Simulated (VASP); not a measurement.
```
NbN
1.0
    2.95313     0.00000     0.00000
   -1.47656     2.55748     0.00000
    0.00000     0.00000     2.87591
Nb N
1 1
Direct
  0.66667   0.33333   0.50000
  0.33333   0.66667   0.00000
```

Level of theory: r2SCAN meta-GGA, VASP's PBE PAW potentials (set 64) (plane waves; VASP 6.6.1). Settings: 520 eV cut-off, 16×16×14 Γ-centred mesh, tetrahedra with Blöchl corrections, potentials Nb_sv N.

Q: Give the energies of bands 6 to 12 at the high-symmetry points, in eV from the Fermi level.

A: 
| band | Γ | M | K | A | L | H |
|---|---|---|---|---|---|---|
| 6 | -4.38 | -7.40 | -6.60 | -8.09 | -6.79 | -7.87 |
| 7 | -4.38 | -4.87 | -5.18 | -3.58 | -5.69 | -6.09 |
| 8 | -3.89 | -3.24 | -4.87 | -3.58 | -5.45 | -3.32 |
| 9 | -2.46 | -2.83 | 0.05 | -0.16 | 0.14 | -0.27 |
| 10 | 3.51 | 2.70 | 1.11 | -0.16 | 4.30 | 4.09 |
| 11 | 3.51 | 3.67 | 1.43 | 2.35 | 4.47 | 4.42 |
| 12 | 3.63 | 4.51 | 2.46 | 3.32 | 5.11 | 6.21 |

It has no gap at this level: it comes out as a metal or semimetal.

The structure comes from a computed database's NbN entry (P-6m2); how it stands against other phases isn't given here. It was relaxed first.
